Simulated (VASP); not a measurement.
Here is the system:

```
CELL_PARAMETERS angstrom
      3.69525     0.00000     0.00000
      0.00000     3.69525     0.00000
      0.00000     0.00000     3.69525
ATOMIC_POSITIONS crystal
  Tl 0.00000 0.00000 0.00000
  Cl 0.50000 0.50000 0.50000
```

These are LDA (Ceperley-Alder, Perdew-Zunger), VASP's LDA PAW potentials (set 64) (plane waves; VASP 6.6.1) values and carry that method's errors. Settings: 530 eV cut-off, 7×7×7 Γ-centred mesh, Gaussian smearing of 0.050 eV, potentials Tl_d Cl.

Give the elastic stiffness tensor with the ions relaxed (GPa, in the frame of the cell).

```json
[
 {"": "xx", "xx": "55.4", "yy": "29.3", "zz": "29.3", "yz": "0.0", "xz": "0.0", "xy": "0.0"},
 {"": "yy", "xx": "29.3", "yy": "55.4", "zz": "29.3", "yz": "0.0", "xz": "0.0", "xy": "0.0"},
 {"": "zz", "xx": "29.3", "yy": "29.3", "zz": "55.4", "yz": "0.0", "xz": "0.0", "xy": "0.0"},
 {"": "yz", "xx": "0.0", "yy": "0.0", "zz": "0.0", "yz": "14.9", "xz": "0.0", "xy": "0.0"},
 {"": "xz", "xx": "0.0", "yy": "0.0", "zz": "0.0", "yz": "0.0", "xz": "14.9", "xy": "0.0"},
 {"": "xy", "xx": "0.0", "yy": "0.0", "zz": "0.0", "yz": "0.0", "xz": "0.0", "xy": "14.9"}
]
```

Estimate the Hill bulk modulus, Hill shear modulus, Young's modulus, Poisson's ratio.

```json
{
 "hill_bulk_modulus": "38.0 GPa",
 "hill_shear_modulus": "14.1 GPa",
 "Young's modulus": "37.7 GPa",
 "Poisson's ratio": "0.335"
}
```

The structure comes from a computed database's TlCl entry (Pm-3m); how it stands against other phases isn't given here. It was relaxed first, which changed the volume by -11 %.
